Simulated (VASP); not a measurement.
A cell of PbSe (rock salt) near equilibrium:

```
PbSe
1.0
    0.00000     3.04994     3.04994
    3.04994     0.00000     3.04994
    3.04994     3.04994     0.00000
Pb Se
1 1
Direct
  0.00000   0.00000   0.00000
  0.50000   0.50000   0.50000
```

Level of theory: PBEsol GGA, VASP's PBE PAW potentials (set 64) (plane waves; VASP).

Unless said otherwise, spin-orbit coupling is left out, though it shifts the bands of the heavy elements here.

| run | ΔE (meV/atom) | σxx | σyy | σzz | largest shear component, with its sign (GPa) | gap (eV) |
|---|---|---|---|---|---|---|
| as it is | 0.0 | 0.08 | 0.08 | 0.08 | 0.00 | 0.17 |
| after one change | 15.8 | -4.22 | -0.38 | -0.38 | 0.00 | 0.26 |
Stress is in GPa, positive when the cell is compressed; gaps are those on the k-mesh, and 0.00 means metallic.

### Question
Which change was made?
A) shear strain γ_xy = -4.0 %
B) uniaxial strain of +0.5 % along x
C) shear strain γ_xy = +3.0 %
D) uniaxial strain of +4.0 % along x

### Answer
D, uniaxial strain of +4.0 % along x

The compound is PbSe in the rock salt structure.
